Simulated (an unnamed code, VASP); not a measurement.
# Hf2CO2 (Hf2CO2 MXene bilayer, AA) in two plane-wave programs

Aim: how closely do two programs agree when they are given the same cell, functional and k mesh? The cell is taken from a series of runs on this material, whose earlier steps may have relaxed, scaled, displaced or heated it; both programs get it as it stands.

Main program and level: unnamed code; plane waves, with VASP 6.6.1 beside it; PBE with D3(BJ).

## 1. Starting point

The cell holds 10 atoms: 4 O, 4 Hf and 2 C. Its edges and angles: a = 3.297 Å, b = 3.297 Å, c = 28.789 Å, α = 90.0°, β = 90.0°, γ = 120.0°. Vacuum lies along c.

As a file:

```
O Hf C
1.0
     3.29695    0.00000    0.00000
    -1.64847    2.85524    0.00000
     0.00000    0.00000   28.78934
O Hf C
4 4 2
Direct
  0.33333 0.66667 0.31262
  0.66667 0.33333 0.47010
  0.33333 0.66667 0.52990
  0.66667 0.33333 0.68738
  0.66667 0.33333 0.34459
  0.33333 0.66667 0.43985
  0.66667 0.33333 0.56015
  0.33333 0.66667 0.65541
  0.00000 0.00000 0.39217
  0.00000 0.00000 0.60783
```

## 2. VASP: single point, PBE with D3(BJ)

With cell and atoms fixed, the geometry can't cause a difference; cores, projectors, grids and the points listed under the comparison can.

Lines of VASP's logs that name or quote its potential files are left out.

INCAR

```
SYSTEM = Hf2CO2
PREC = Accurate
ENCUT = 520
EDIFF = 1E-06
NELM = 120
ISMEAR = -1
SIGMA = 0.02585
LREAL = .FALSE.
ALGO = Normal
GGA = PE
IVDW = 12
NBANDS = 46
LASPH = .TRUE.
LORBIT = 11
LWAVE = .FALSE.
LCHARG = .FALSE.
ISIF = 2
LDIPOL = .TRUE.
IDIPOL = 3
DIPOL = 0.5 0.5 0.5
LVHAR = .TRUE.
GGA_COMPAT = .FALSE.
EFERMI = MIDGAP
NELMDL = -8
KPAR = 2
```

POSCAR

```
Hf2CO2
1.0
    3.2969450564      0.0000000000      0.0000000000
   -1.6484725282      2.8552381737      0.0000000000
    0.0000000000      0.0000000000     28.7893446621
O Hf C
4 4 2
Direct
    0.3333333333      0.6666666667      0.3126156606
    0.6666666667      0.3333333333      0.4701033113
    0.3333333333      0.6666666667      0.5298966887
    0.6666666667      0.3333333333      0.6873843394
    0.6666666667      0.3333333333      0.3445926406
    0.3333333333      0.6666666667      0.4398537746
    0.6666666667      0.3333333333      0.5601462254
    0.3333333333      0.6666666667      0.6554073594
    0.0000000000      0.0000000000      0.3921737895
    0.0000000000      0.0000000000      0.6078262105
```

KPOINTS

```
Automatic mesh
0
Gamma
18 18 1
0 0 0
```

The projector-augmented-wave data sets are O, Hf_pv and C (PBE family, release 64).

Command:

```sh
$ mpirun -np 2 vasp_std
```

Numbers of over 12 decimals in the logs are rounded to 6 here.

Log:

```text
[banner, memory and clock lines left out]
running    2 mpi-ranks, on    1 nodes
 distrk:  each k-point on    1 cores,    2 groups
 distr:  one band on    1 cores,    1 groups

 POSCAR found type information on POSCAR O HfC
 POSCAR found :  3 types and      10 ions
 LDA part: xc-table for (Slater+PW92), standard interpolation
 POSCAR, INCAR and KPOINTS ok, starting setup
 FFT: planning ... GRIDC
 FFT: planning ... GRID_SOFT
 FFT: planning ... GRID
 WAVECAR not read
 entering main loop
       N       E                     dE             d eps       ncg     rms          rms(c)
DAV:   1     0.501694141753E+03    0.50169E+03   -0.38665E+04  3980   0.138E+03
DAV:   2    -0.708525336973E+02   -0.57255E+03   -0.56012E+03  4318   0.362E+02
DAV:   3    -0.118241527890E+03   -0.47389E+02   -0.46985E+02  3986   0.920E+01
DAV:   4    -0.119624178834E+03   -0.13827E+01   -0.13787E+01  4472   0.168E+01
DAV:   5    -0.119658101349E+03   -0.33923E-01   -0.33904E-01  4200   0.251E+00
DAV:   6    -0.119659591341E+03   -0.14900E-02   -0.14897E-02  4640   0.516E-01
DAV:   7    -0.119659640979E+03   -0.49638E-04   -0.49632E-04  4192   0.893E-02
DAV:   8    -0.119659643701E+03   -0.27216E-05   -0.27214E-05  4272   0.202E-02    0.109E+02
DAV:   9    -0.101710252328E+03    0.17949E+02   -0.97148E+01  3686   0.371E+01    0.864E+01
DAV:  10    -0.102020284666E+03   -0.31003E+00   -0.14553E+01  4054   0.198E+01    0.193E+01
DAV:  11    -0.101305321959E+03    0.71496E+00   -0.45606E+00  4140   0.101E+01    0.304E+00
DAV:  12    -0.101299946144E+03    0.53758E-02   -0.37774E-01  4098   0.298E+00    0.297E+00
DAV:  13    -0.101301540360E+03   -0.15942E-02   -0.19126E-01  4104   0.203E+00    0.269E+00
DAV:  14    -0.101291660987E+03    0.98794E-02   -0.51094E-02  4146   0.106E+00    0.716E-01
[...]
DAV:  22    -0.101293396102E+03   -0.83250E-04   -0.32242E-06  3396   0.496E-03    0.545E-03
DAV:  23    -0.101293486846E+03   -0.90744E-04   -0.65677E-06  3416   0.536E-03    0.757E-03
DAV:  24    -0.101293501323E+03   -0.14476E-04   -0.78756E-07  3092   0.179E-03    0.359E-03
DAV:  25    -0.101293512771E+03   -0.11448E-04   -0.70390E-07  3148   0.200E-03    0.774E-04
DAV:  26    -0.101293517653E+03   -0.48817E-05   -0.12635E-07  2654   0.107E-03    0.215E-03
DAV:  27    -0.101293523093E+03   -0.54402E-05   -0.27246E-07  2924   0.957E-04    0.959E-04
DAV:  28    -0.101293524397E+03   -0.13037E-05   -0.48292E-08  2498   0.569E-04    0.203E-04
DAV:  29    -0.101293524985E+03   -0.58780E-06   -0.15137E-08  2314   0.322E-04
   1 F= -.10359133E+03 E0= -.10359133E+03  d E =-.327530E-08
```

From OUTCAR (step 2):

```text
ion  position               nearest neighbor table
   1  0.333  0.667  0.313-   5 2.11   5 2.11   5 2.11
   2  0.667  0.333  0.470-   6 2.09   6 2.09   6 2.09   7 2.59
   3  0.333  0.667  0.530-   7 2.09   7 2.09   7 2.09   6 2.59
   4  0.667  0.333  0.687-   8 2.11   8 2.11   8 2.11
   5  0.667  0.333  0.345-   1 2.11   1 2.11   1 2.11   9 2.35   9 2.35   9 2.35   6 3.34   6 3.34
                             6 3.34
   6  0.333  0.667  0.440-   2 2.09   2 2.09   2 2.09   9 2.35   9 2.35   9 2.35   3 2.59   5 3.34
                             5 3.34   5 3.34
   7  0.667  0.333  0.560-   3 2.09   3 2.09   3 2.09  10 2.35  10 2.35  10 2.35   2 2.59   8 3.34
                             8 3.34   8 3.34
   8  0.333  0.667  0.655-   4 2.11   4 2.11   4 2.11  10 2.35  10 2.35  10 2.35   7 3.34   7 3.34
                             7 3.34
   9  0.000  0.000  0.392-   5 2.35   5 2.35   5 2.35   6 2.35   6 2.35   6 2.35
  10  0.000  0.000  0.608-   8 2.35   8 2.35   8 2.35   7 2.35   7 2.35   7 2.35

  LATTYP: Found a hexagonal cell.
 ALAT       =     3.2969450564
 C/A-ratio  =     8.7321275210

 Subroutine GETGRP returns: Found 12 space group operations
 (whereof 12 operations were pure point group operations)

The static configuration has the point symmetry D_3d.

 Found     37 irreducible k-points:

   k-points           NKPTS =     37   k-points in BZ     NKDIM =     37   number of bands    NBANDS=     46

   dimension x,y,z NGX =    28 NGY =   28 NGZ =  216
   dimension x,y,z NGXF=    56 NGYF=   56 NGZF=  432

   ENCUT  =  520.0 eV  38.22 Ry    6.18 a.u.   6.13  6.13 53.53*2*pi/ulx,y,z

   NELECT =      72.0000    total number of electrons

 k-points in reciprocal lattice and weights: Automatic mesh
   0.00000000  0.00000000  0.00000000       0.003
   0.05555556 -0.00000000  0.00000000       0.019
   0.11111111 -0.00000000  0.00000000       0.019
   0.16666667  0.00000000  0.00000000       0.019
   0.22222222  0.00000000  0.00000000       0.019
   0.27777778 -0.00000000  0.00000000       0.019
   0.33333333 -0.00000000  0.00000000       0.019
   0.38888889  0.00000000  0.00000000       0.019
   0.44444444  0.00000000  0.00000000       0.019
[...]
0.33333333  0.27777778  0.00000000       0.037
   0.33333333  0.33333333  0.00000000       0.006

 dipolmoment           0.000000      0.000000     -0.000000 electrons x Angstroem

 average (electrostatic) potential at core
       1 -76.0455       2 -76.3166       3 -76.3166       4 -76.0455       5 -42.8673
       6 -42.8911       7 -42.8911       8 -42.8673       9 -53.5714      10 -53.5714

 E-fermi :  -0.2166

 k-point     1 :       0.0000    0.0000    0.0000
  band No.  band energies     occupation
    ...
     32      -1.5425      2.00000
     33      -0.6557      2.00000
     34      -0.6557      2.00000
     35      -0.6105      2.00000
     36      -0.6105      2.00000
     37       1.5293      0.00000
     38       1.5293      0.00000
     39       1.6803      0.00000
     40       1.6803      0.00000
     41       1.7508      0.00000
    ...

 k-point     2 :       0.0556   -0.0000    0.0000
  band No.  band energies     occupation
    ...
     32      -1.5862      2.00000
     33      -0.9108      2.00000
     34      -0.8550      2.00000
     35      -0.8032      2.00000
     36      -0.7047      2.00000
     37       1.5706      0.00000
     38       1.6258      0.00000
     39       1.6678      0.00000
     40       1.8505      0.00000
     41       1.8979      0.00000
    ...

 k-point     3 :       0.1111   -0.0000    0.0000
  band No.  band energies     occupation
    ...
     32      -1.7861      2.00000
     33      -1.4831      2.00000
     34      -1.2784      2.00000
     35      -1.0937      2.00000
     36      -0.9625      2.00000
     37       1.4025      0.00000
     38       1.4903      0.00000
     39       2.0084      0.00000
     40       2.1519      0.00000
     41       2.2281      0.00000
    ...

 Edisp (eV)   -2.29780

  Total      -1.79181    -1.79181    -1.38919    -0.00000     0.00000     0.00000
  in kB     -10.59296   -10.59296    -8.21268    -0.00000     0.00000     0.00000
  external pressure =       -9.80 kB  Pullay stress =        0.00 kB

  energy-cutoff  :      520.00
  volume of cell :      271.01
      direct lattice vectors                 reciprocal lattice vectors
     3.296945056  0.000000000  0.000000000     0.303311090  0.175116740  0.000000000
    -1.648472528  2.855238174  0.000000000     0.000000000  0.350233479  0.000000000
     0.000000000  0.000000000 28.789344662     0.000000000  0.000000000  0.034735073

 POSITION                                       TOTAL-FORCE (eV/Angst)
 -----------------------------------------------------------------------------------
     -0.00000      1.90349      9.00000         0.000000      0.000000      0.167468
      1.64847      0.95175     13.53397         0.000000     -0.000000     -0.141518
     -0.00000      1.90349     15.25538        -0.000000      0.000000      0.141518
      1.64847      0.95175     19.78934        -0.000000      0.000000     -0.167468
      1.64847      0.95175      9.92060        -0.000000      0.000000     -0.077870
     -0.00000      1.90349     12.66310         0.000000      0.000000      0.119425
      1.64847      0.95175     16.12624        -0.000000     -0.000000     -0.119425
     -0.00000      1.90349     18.86875         0.000000     -0.000000      0.077870
      0.00000      0.00000     11.29043        -0.000000     -0.000000     -0.001102
      0.00000      0.00000     17.49892        -0.000000      0.000000      0.001102
 -----------------------------------------------------------------------------------
    total drift:                               -0.000000      0.000000      0.000000

  FREE ENERGIE OF THE ION-ELECTRON SYSTEM (eV)
  ---------------------------------------------------
  free  energy   TOTEN  =      -103.5913294349 eV

  energy  without entropy=     -103.5913294317  energy(sigma->0) =     -103.59132943

 vacuum level on the upper side and lower side of the slab         4.768         4.768

 total charge
# of ion       s       p       d       tot
------------------------------------------
    1        1.566   3.481   0.000   5.047
    2        1.571   3.533   0.000   5.104
    3        1.571   3.533   0.000   5.104
    4        1.566   3.481   0.000   5.047
    5        0.311   6.616   1.524   8.451
    6        0.313   6.639   1.544   8.495
    7        0.313   6.639   1.544   8.495
    8        0.311   6.616   1.524   8.451
    9        0.858   1.551   0.000   2.409
   10        0.858   1.551   0.000   2.409
--------------------------------------------------
tot          9.238  43.638   6.136  59.012

[... 3 further parts left out ...]
```

(Continued in part 2 of 2.)

[Lines on the potential files, build, host, timing and source positions are cut from VASP's logs without a mark.]

[Logs are printed without paths, hosts, clocks, repeated set-up lines and the standing remarks that a program may print on its own settings, such as how far it seeks lower states.]

[Hosts, paths, dates, database ids (printed as entryN), source tags and the programs' standing remarks are cut or masked in the printed files.]

[VASP runs that did not converge can be left out without a line of their own.]
